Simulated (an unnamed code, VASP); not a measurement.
# Al in two plane-wave programs

One calculation is typed for both programs; each brings its own data sets. How far apart do they land? Of the first pair: The structure shown is the start of the unnamed-code relaxation below; VASP solves that cell, so the two are compared at the walk's first step.

Method: plane waves, with VASP 6.6.1 beside it; PBEsol, in the unnamed code.

## (1) The structure

The cell holds 6 atoms: 6 Al. Its edges and angles: a = 2.864 Å, b = 2.864 Å, c = 24.125 Å, α = 90.0°, β = 90.0°, γ = 90.0°. It derives from Al. As first built, before any earlier steps moved the atoms or strained the cell (in the runner's words): stoichiometric True; symmetric True; series ['metal Al100', 6, 'layers']. Vacuum lies along c.

## (2) the unnamed code: relaxation, PBEsol

The unnamed code runs on its PAW soft_1 files.

The two programs are compared at the cell with which this relaxation starts, whose forces are those of its first step.

The input, input.yaml:

```yaml
crystal:
  lattice:
    - [2.8637824638, 0.0, 0.0]
    - [0.0, 2.8637824638, 0.0]
    - [0.0, 0.0, 24.125]
  atoms:
    - { symbol: Al, position: [0.0, 0.0, 0.70984456] }
    - { symbol: Al, position: [0.5, 0.5, 0.625906736] }
    - { symbol: Al, position: [0.0, 0.0, 0.541968912] }
    - { symbol: Al, position: [0.5, 0.5, 0.458031088] }
    - { symbol: Al, position: [0.0, 0.0, 0.374093264] }
    - { symbol: Al, position: [0.5, 0.5, 0.29015544] }
kpoints:
  mp_grid: { grid: [10, 10, 1] }
scf:
  occupations: { method: fermi_dirac, width: 0.05 }
  n_extra_bands: 8
hamiltonian:
  xc: pbesol
  pseudopotentials: { kind: paw, paw: { folder: soft_1 }, xc_functional: pbe }
output:
  forces: true
  write_potential: true
  volumetric_format: []
relax:
  f_tol: 0.03
  max_steps: 45
  constraints: [{ sites: [2, 3] }]
```

On the command line:

```
$ dft run input.yaml --threads 4 --pin off --max-ram 11264MiB --backend cpu --events-out ev --progress --plain --runs-dir out
```

Numbers of over 12 decimals in the logs are rounded to 6 here.

What it wrote:

```text
scf.n_extra_bands = 8 over 9 filled bands (N_el = 18.0): the run solves 17 bands
Engine: dft, aarch64-unknown-linux-gnu
Pseudopotentials: kind: paw
Pseudopotential: Al, paw, valence charge 3, recommended cutoff 420 eV (normal), soft_1/Al.paw
Functional definition: PBEsol
  exchange = pbesol_x
  correlation = pbesol_c
Crystal: 6 atoms, lattice volume = 197.855 Å³
Basis set: ecut = 420 eV, 3877 PW (Γ), exchange–correlation on 40×40×324 points (8 copies of the dense FFT grid, shifted against one another)
Bands: 17, of which v1, the nominal top of the filled ones, is band 9 counted from 1 (8 counted from 0)
Symmetry: 16 space group operations
Space group: P4/nmm (ITA 129), of the structure as read, at distance tolerance 5.8e-5 Å
k-points: 21 of 100
Non-local potential: Al, projectors of the file, l = 0: 2, l = 1: 2, l = 2: 1
PAW form: soft (Blöchl's): semilocal exchange-correlation on the pseudo side does not see the compensation charge
PAW frozen core: Al, regenerated for the run's functional, and the local potential with it (the file was generated under x = pbe(κ = 0.804, μ = 0.219515), c = pbe(β = 0.066725))
PAW one-centre angular grid: Al, 110 points (default); XC on 64 Gauss nodes
Initial density: superposition of atomic densities (neutral atoms: chi_scale 0, normalization atom)
Initial wavefunctions: pseudopotential atomic-orbital guess
Functional: x = pbesol(κ = 0.804, μ = 0.123457), c = pbesol(β = 0.046)
SCF iter   1: F=—  HF=-3147.001312 eV  |F-HF|=—  |Δ(HF+E_count)|=         —  Δρ=1.92e-2  dr2=8.00e0  ethr=3.10e-3  ⟨swp⟩=8.9  Hψ=2742  notcnv=0  defer=3
preconditioner: auto → LDOS  [metal: Δε(μ)=0.013 eV  Ē_g=7.273 eV  σ=0.050 eV  W_gap=0.07  n_scr=14 (ndim 8)  ℏωp=11.2 eV  f_vac=0.369  D(μ)=4.05/eV (n_scr^D=14)  β→1.0]
SCF iter   2: F=—  HF=-3146.207899 eV  |F-HF|=—  |Δ(HF+E_count)|=   7.93e-1  Δρ=8.02e-3  dr2=3.08e-1  ethr=3.10e-3  ⟨swp⟩=3.7  Hψ=867  notcnv=0  defer=26
SCF iter   3: F=—  HF=-3146.192845 eV  |F-HF|=—  |Δ(HF+E_count)|=   1.51e-2  Δρ=2.68e-3  dr2=9.91e-2  ethr=1.71e-3  ⟨swp⟩=2.4  Hψ=607  notcnv=0  defer=26
SCF iter   4: F=—  HF=-3146.183246 eV  |F-HF|=—  |Δ(HF+E_count)|=   9.60e-3  Δρ=4.09e-4  dr2=7.85e-4  ethr=5.51e-4  ⟨swp⟩=2.7  Hψ=620  notcnv=0  defer=30
SCF iter   5: F=—  HF=-3146.183194 eV  |F-HF|=—  |Δ(HF+E_count)|=   5.19e-5  Δρ=8.18e-5  dr2=5.91e-5  ethr=4.36e-6  ⟨swp⟩=2.4  Hψ=637  notcnv=0  defer=29
SCF iter   6: F=-3146.183192 eV  HF=-3146.183195 eV  |F-HF|=3.18e-6  |Δ(HF+E_count)|=   1.48e-6  Δρ=2.36e-5  dr2=4.84e-6  ethr=1.25e-7  ⟨swp⟩=12.1  Hψ=2647  notcnv=0
SCF 1 converged in 6 iterations: F = -3146.183192 eV  dr2 = 4.84e-6
  Residual-converged pass: ⟨swp⟩=1.0  Hψ=441  notcnv=0  max |occ|·‖R‖ = 7.0e-9 eV (tolerance 1.0e-8 eV)  dr2=4.84e-6  dr2_onsite=2.84e-8  max |Δocc| = 2.3e-10
  greatest PAW one-centre occupation: 0.482 electrons in one spin orbital (limit 2), on the Al atom at site 5 (counted from 0), in its partial waves of l = 0
relax step   1: F+E_penalty+E_count = -3146.18319196 eV  Δ(F+E_penalty+E_count) = +0.000e0 eV  max|allowed force component| = 4.747e-2 eV/Å  Δτ_max = 0.0000 Å  (6 SCF iters, dr2 threshold 2.25e-5 eV, accepted)
Initial density: handed on by an earlier stage of this run
Initial wavefunctions: those handed on with the density
iter 1 solved again at ethr=1.45e-4 eV; its pass at ethr=3.10e-3 eV (dr2=2.61e-2 eV) is discarded
SCF iter   1: F=—  HF=-3146.186164 eV  |F-HF|=—  |Δ(HF+E_count)|=         —  Δρ=8.65e-4  dr2=2.57e-2  ethr=1.45e-4  ⟨swp⟩=1.6  Hψ=1538  notcnv=0  defer=31
preconditioner: auto → LDOS  [metal: Δε(μ)=0.092 eV  Ē_g=7.040 eV  σ=0.050 eV  W_gap=0.39  n_scr=14 (ndim 8)  ℏωp=11.2 eV  f_vac=0.381  D(μ)=3.04/eV (n_scr^D=12)  β→1.0]
SCF iter   2: F=—  HF=-3146.184580 eV  |F-HF|=—  |Δ(HF+E_count)|=   1.58e-3  Δρ=2.52e-4  dr2=5.47e-4  ethr=1.43e-4  ⟨swp⟩=1.6  Hψ=373  notcnv=0  defer=31
SCF iter   3: F=—  HF=-3146.184394 eV  |F-HF|=—  |Δ(HF+E_count)|=   1.86e-4  Δρ=1.03e-4  dr2=1.92e-4  ethr=3.04e-6  ⟨swp⟩=2.2  Hψ=567  notcnv=0  defer=31
SCF iter   4: F=—  HF=-3146.184388 eV  |F-HF|=—  |Δ(HF+E_count)|=   5.83e-6  Δρ=1.32e-5  dr2=8.08e-7  ethr=1.07e-6  ⟨swp⟩=1.5  Hψ=363  notcnv=0  defer=31
SCF iter   5: F=—  HF=-3146.184456 eV  |F-HF|=—  |Δ(HF+E_count)|=   6.74e-5  Δρ=6.13e-6  dr2=2.90e-7  ethr=5.56e-10  ⟨swp⟩=11.0  Hψ=2320  notcnv=0
SCF iter   6: F=-3146.184456 eV  HF=-3146.184456 eV  |F-HF|=1.37e-8  |Δ(HF+E_count)|=   3.99e-9  Δρ=1.46e-6  dr2=2.07e-8  ethr=5.56e-10  ⟨swp⟩=8.2  Hψ=2190  notcnv=0
SCF 2 converged in 6 iterations: F = -3146.184456 eV  dr2 = 2.07e-8
relax step   2: F+E_penalty+E_count = -3146.18445556 eV  Δ(F+E_penalty+E_count) = -1.264e-3 eV  max|allowed force component| = 2.078e-2 eV/Å  Δτ_max = 0.0362 Å  (6 SCF iters, accepted)
NSCF: frozen V_eff on 21 k-points
the band table was solved once a step of the walk had ended and its energy, with any forces and stress, was formed, with the checks that follow a solve (3435 applications of the Hamiltonian). They found nothing against the state; the energy, forces and stress were not computed again (output.eigenvalues in the input reference)
WARN: The output density's exchange-correlation potential varies sharply where the density is thin. Do not read a vacuum level from v_tot or v_xc, or from such a field of the output density. On a cell that repeats whose density bears no net charge and no dipole along the vacuum's axis use v_es (v_loc + v_h of the components); under efield.dipole_correction with no amplitude use v_es + v_field, which holds any externa [...]
SCF converged after 6 iterations
Free energy (F): -3146.184456 eV
Harris-Foulkes:  -3146.184456 eV  (|F-HF|=1.37e-8)
Internal energy: -3146.159757 eV  (E = F + TS)
E sigma→0 (E₀):  -3146.172106 eV
Entropy (-TS):   -0.024698 eV (-4.116 meV/atom)
Fermi energy:    1.870012 eV
--- Per-component energies (eV) ---
  E_band       = -41.840132
  E_kinetic    = 129.323825
  E_local      = -3422.707190  (includes V_loc(G=0)·N_el)
  E_nonlocal   = 60.835482
  E_hartree    = 1691.357400
  E_xc         = -220.941082
  E_vxc        = -171.486493  (∫ρ·V_xc dr)
  E_paw        = -2740.022428  (= ΣΔE_a)
  E_vpaw       = -20.515688  (= ΣTr[D̂ρ^β])
  E_aug_tail   = -0.000015  (compensation charges beyond the density's cutoff)
  E_ewald      = 1355.879415
  E_core_change = 0.114834  (= ΣΔE_core)
  E_smearing   = -0.024698  (= −TS)
  E_closure    = -0.000000  (closes the sum)
  Σ components = -3146.184456   (vs F -3146.184456, Δ=0.00e0)
--- Forces (eV/Å), atoms counted from 1 ---
  atom   1  Al     0.00000000     0.00000000    -0.02077992
  atom   2  Al     0.00000000     0.00000000    -0.00056507
  atom   3  Al     0.00000000     0.00000000     0.03692184
  atom   4  Al     0.00000000     0.00000000    -0.03692184
  atom   5  Al     0.00000000     0.00000000     0.00056507
  atom   6  Al     0.00000000     0.00000000     0.02077992
  max |Σ_I F_I| component: 8.08e-28 eV/Å
--- Band table (eV; the first three rows and the last of 21) ---
  k-point 0: bands = [... 5 lower, -1.8956, -0.3599, 2.3822, 4.4458, 5.8297, 6.1513, 7.3047, 7.6128, ... 4 higher]
  k-point 1: bands = [... 5 lower, -1.7211, -0.1929, 2.5463, 4.5987, 4.8179, 5.4475, 6.0012, 6.3363, ... 4 higher]
  k-point 2: bands = [... 5 lower, -1.2007, 0.3063, 2.0476, 2.7019, 3.0985, 3.7010, 5.0003, 5.2441, ... 4 higher]
  k-point 20: bands = [... 5 lower, 0.4681, 0.7522, 0.7522, 1.1142, 1.1142, 2.1332, 2.1332, 2.2138, ... 4 higher]
--- Relaxed structure (2 steps of the walk, 2 accepted, 0 SCFs on fresh bases) ---
  F+E_penalty+E_count = -3146.18445556 eV   max|allowed force component| = 2.078e-2 eV/Å
  atoms:
    - { symbol: Al, position: [0, 0, 0.711343] }
    - { symbol: Al, position: [0.5, 0.5, 0.627139] }
    - { symbol: Al, position: [0.0, 0.0, 0.541968912] }
    - { symbol: Al, position: [0.5, 0.5, 0.458031088] }
    - { symbol: Al, position: [0, 0, 0.372861] }
    - { symbol: Al, position: [0.5, 0.5, 0.288657] }
```

Run time: 3.4 s. Hardware: 4 threads of Arm Neoverse V1, shared host; peak memory 0.47 GiB.

## (3) VASP: single point, PBEsol, start cell, pair 1

The same cell, functional, mesh and smearing now go to VASP, with its own data sets.

Lines of VASP's logs that name or quote its potential files are left out.

The input, INCAR:

```
SYSTEM = Al
PREC = Accurate
ENCUT = 400
EDIFF = 1E-06
NELM = 120
ISMEAR = -1
SIGMA = 0.05
LREAL = .FALSE.
ALGO = Normal
GGA = PS
NBANDS = 15
LORBIT = 11
LWAVE = .FALSE.
LCHARG = .FALSE.
ISIF = 2
LASPH = .TRUE.
GGA_COMPAT = .FALSE.
KPAR = 2
```

The input, POSCAR:

```
Al
1.0
    2.8637824638      0.0000000000      0.0000000000
    0.0000000000      2.8637824638      0.0000000000
    0.0000000000      0.0000000000     24.1250000000
Al
6
Direct
    1.0000000000      1.0000000000      0.7098445596
    0.5000000000      0.5000000000      0.6259067358
    1.0000000000      1.0000000000      0.5419689119
    0.5000000000      0.5000000000      0.4580310881
    1.0000000000      1.0000000000      0.3740932642
    0.5000000000      0.5000000000      0.2901554404
```

The input, KPOINTS:

```
Automatic mesh
0
Gamma
10 10 1
0 0 0
```

PAW data sets: Al (PBE family, release 64).

On the command line:

```
$ mpirun -np 2 vasp_std
```

What it wrote:

```text
[banner, memory and clock lines left out]
running    2 mpi-ranks, on    1 nodes
 distrk:  each k-point on    1 cores,    2 groups
 distr:  one band on    1 cores,    1 groups

 POSCAR found type information on POSCAR Al
 POSCAR found :  1 types and       6 ions
|                                                                             |
|               ----> ADVICE to this user running VASP <----                  |
|                                                                             |
|     You enforced a specific xc type in the INCAR file but a different       |
|     [... a line on the potential file left out ...]
|     I HOPE YOU KNOW WHAT YOU ARE DOING!                                     |
|                                                                             |

 LDA part: xc-table for (Slater+PW92), standard interpolation
 POSCAR, INCAR and KPOINTS ok, starting setup
 FFT: planning ... GRIDC
 FFT: planning ... GRID_SOFT
 FFT: planning ... GRID
 WAVECAR not read
 entering main loop
       N       E                     dE             d eps       ncg     rms          rms(c)
DAV:   1     0.342589210578E+02    0.34259E+02   -0.51322E+03   630   0.717E+02
DAV:   2    -0.219280296549E+02   -0.56187E+02   -0.52087E+02   834   0.121E+02
DAV:   3    -0.241267835214E+02   -0.21988E+01   -0.21677E+01   891   0.257E+01
DAV:   4    -0.242124095008E+02   -0.85626E-01   -0.85584E-01  1023   0.591E+00
DAV:   5    -0.242145518199E+02   -0.21423E-02   -0.21422E-02  1028   0.760E-01    0.363E+00
DAV:   6    -0.239104447397E+02    0.30411E+00   -0.48404E+00   767   0.966E+00    0.244E+00
DAV:   7    -0.235102580760E+02    0.40019E+00   -0.16872E+00   714   0.725E+00    0.147E+00
DAV:   8    -0.234438934101E+02    0.66365E-01   -0.23992E-01   759   0.215E+00    0.349E-01
DAV:   9    -0.234432541628E+02    0.63925E-03   -0.14952E-02   792   0.712E-01    0.237E-01
DAV:  10    -0.234424193405E+02    0.83482E-03   -0.27022E-03   815   0.284E-01    0.108E-01
DAV:  11    -0.234421000863E+02    0.31925E-03   -0.66854E-04   749   0.132E-01    0.485E-02
DAV:  12    -0.234419768423E+02    0.12324E-03   -0.68115E-04   749   0.103E-01    0.274E-02
DAV:  13    -0.234419146710E+02    0.62171E-04   -0.20692E-04   758   0.626E-02    0.158E-02
DAV:  14    -0.234421162574E+02   -0.20159E-03   -0.95651E-05   686   0.384E-02    0.120E-02
DAV:  15    -0.234422853505E+02   -0.16909E-03   -0.18129E-05   693   0.178E-02    0.754E-03
DAV:  16    -0.234424162738E+02   -0.13092E-03   -0.11919E-05   728   0.122E-02    0.331E-03
DAV:  17    -0.234425501222E+02   -0.13385E-03   -0.90420E-06   667   0.102E-02    0.201E-03
DAV:  18    -0.234425842828E+02   -0.34161E-04   -0.22211E-06   619   0.473E-03    0.130E-03
DAV:  19    -0.234426096904E+02   -0.25408E-04   -0.35745E-06   584   0.413E-03    0.810E-04
DAV:  20    -0.234426105298E+02   -0.83946E-06   -0.28247E-08   514   0.939E-04
   1 F= -.23442611E+02 E0= -.23429279E+02  d E =-.266626E-01
```

Parts of OUTCAR (step 3):

```text
ion  position               nearest neighbor table
   1  0.000  0.000  0.710-   2 2.86   2 2.86   2 2.86   2 2.86
   2  0.500  0.500  0.626-   1 2.86   1 2.86   1 2.86   1 2.86   3 2.86   3 2.86   3 2.86   3 2.86

  LATTYP: Found a simple tetragonal cell.
 ALAT       =     2.8637824638
 C/A-ratio  =     8.4241733808

 Subroutine GETGRP returns: Found 16 space group operations
 (whereof  8 operations were pure point group operations)

The static configuration has the point symmetry C_4v.
 The point group associated with its full space group is D_4h.

 Found     21 irreducible k-points:

   k-points           NKPTS =     21   k-points in BZ     NKDIM =     21   number of bands    NBANDS=     15

   dimension x,y,z NGX =    20 NGY =   20 NGZ =  160
   dimension x,y,z NGXF=    40 NGYF=   40 NGZF=  320

   ENCUT  =  400.0 eV  29.40 Ry    5.42 a.u.   4.67  4.67 39.34*2*pi/ulx,y,z

   NELECT =      18.0000    total number of electrons

 k-points in reciprocal lattice and weights: Automatic mesh
   0.00000000  0.00000000  0.00000000       0.010
   0.10000000  0.00000000  0.00000000       0.040
   0.20000000  0.00000000  0.00000000       0.040
   0.30000000  0.00000000  0.00000000       0.040
   0.40000000  0.00000000  0.00000000       0.040
   0.50000000  0.00000000  0.00000000       0.020
   0.10000000  0.10000000  0.00000000       0.040
   0.20000000  0.10000000  0.00000000       0.080
   0.30000000  0.10000000  0.00000000       0.080
[...]
0.50000000  0.40000000  0.00000000       0.040
   0.50000000  0.50000000  0.00000000       0.010

 average (electrostatic) potential at core
       1 -78.4011       2 -78.4366       3 -78.4356       4 -78.4356       5 -78.4366
       6 -78.4011

 E-fermi :   1.8887

 k-point     1 :       0.0000    0.0000    0.0000
  band No.  band energies     occupation
    ...
      3      -7.2501      2.00000
      4      -5.7992      2.00000
      5      -3.9995      2.00000
      6      -1.8318      2.00000
      7      -0.3002      2.00000
      8       2.4883      0.00001
      9       4.5401      0.00000
     10       5.9007      0.00000
     11       6.2020      0.00000
     12       7.3039      0.00000
    ...

 k-point     2 :       0.1000    0.0000    0.0000
  band No.  band energies     occupation
    ...
      3      -7.0720      2.00000
      4      -5.6225      2.00000
      5      -3.8245      2.00000
      6      -1.6575      2.00000
      7      -0.1332      2.00000
      8       2.6510      0.00000
      9       4.6886      0.00000
     10       4.8015      0.00000
     11       5.4341      0.00000
     12       6.0730      0.00000
    ...

 k-point     3 :       0.2000    0.0000    0.0000
  band No.  band energies     occupation
    ...
      3      -6.5388      2.00000
      4      -5.0938      2.00000
      5      -3.3007      2.00000
      6      -1.1377      2.00000
      7       0.3662      2.00000
      8       2.0261      0.12054
      9       2.6801      0.00000
     10       3.2040      0.00000
     11       3.7371      0.00000
     12       5.0404      0.00000
    ...

  Total       -2.9885370     -2.9885370      0.4003444      0.0000000      0.0000000      0.0000000
  in kB      -24.2003608    -24.2003608      3.2418802      0.0000000      0.0000000      0.0000000
  external PRESSURE =     -15.0529471 kB  Pullay stress =       0.0000000 kB

  energy-cutoff  :      400.00
  volume of cell :      197.86
      direct lattice vectors                 reciprocal lattice vectors
     2.863782464  0.000000000  0.000000000     0.349188534  0.000000000  0.000000000
     0.000000000  2.863782464  0.000000000     0.000000000  0.349188534  0.000000000
     0.000000000  0.000000000 24.125000000     0.000000000  0.000000000  0.041450777

 POSITION                                       TOTAL-FORCE (eV/Angst)
 -----------------------------------------------------------------------------------
      0.00000      0.00000     17.12500        -0.000000      0.000000      0.021323
      1.43189      1.43189     15.10000         0.000000      0.000000      0.048422
      0.00000      0.00000     13.07500         0.000000     -0.000000     -0.043266
      1.43189      1.43189     11.05000        -0.000000     -0.000000      0.043266
      0.00000      0.00000      9.02500        -0.000000      0.000000     -0.048422
      1.43189      1.43189      7.00000        -0.000000      0.000000     -0.021323
 -----------------------------------------------------------------------------------
    total drift:                                0.000000     -0.000000      0.000000

  FREE ENERGIE OF THE ION-ELECTRON SYSTEM (eV)
  ---------------------------------------------------
  free  energy   TOTEN  =       -23.4426105298 eV

  energy  without entropy=      -23.4159478957  energy(sigma->0) =      -23.42927921

 total charge
# of ion       s       p       d       tot
------------------------------------------
    1        0.471   0.292   0.000   0.762
    2        0.429   0.339   0.000   0.769
    3        0.435   0.334   0.000   0.769
    4        0.435   0.334   0.000   0.769
    5        0.429   0.339   0.000   0.769
    6        0.471   0.292   0.000   0.762
--------------------------------------------------
tot          2.670   1.931   0.000   4.601

[... 3 further parts left out ...]
```

## (4) Side by side

Known differences besides the potentials themselves: the cutoff is 420 eV in the unnamed code and 400 eV in VASP; the unnamed code makes its cores anew for this functional, VASP keeps those of its PBE data sets. Total energies have different zeros and are not compared.

Forces (eV/Å; atoms numbered as in POSCAR):

```
atom       unnamed x, y, z          VASP x, y, z
 Al1   0.000, 0.000, 0.017   0.000, 0.000, 0.021
 Al2   0.000, 0.000, 0.047   0.000, 0.000, 0.048
 Al3  0.000, 0.000, -0.044  0.000, 0.000, -0.043
 Al4   0.000, 0.000, 0.044   0.000, 0.000, 0.043
 Al5  0.000, 0.000, -0.047  0.000, 0.000, -0.048
 Al6  0.000, 0.000, -0.017  0.000, 0.000, -0.021
```

The forces differ by 1.6 meV/Å r.m.s., which is 7.1 % of the r.m.s. force of 0.023 eV/Å (both taken over all components). Where the cell holds vacuum, a pressure given here is an average over it and none of the material.

## (5) the unnamed code: relaxation, PBEsol

This run makes the geometry at which the two programs are then compared.

The structure compared here is the end of the unnamed-code relaxation.

This is the run of step 2 again, met here at its other cell.

[end of part 1 of 2]

[Lines on the potential files, build, host, timing and source positions are cut from VASP's logs without a mark.]

[Logs are printed without paths, hosts, clocks, repeated set-up lines and the standing remarks that a program may print on its own settings, such as how far it seeks lower states.]

[Hosts, paths, dates, database ids (printed as entryN), source tags and the programs' standing remarks are cut or masked in the printed files.]

[VASP runs that did not converge can be left out without a line of their own.]
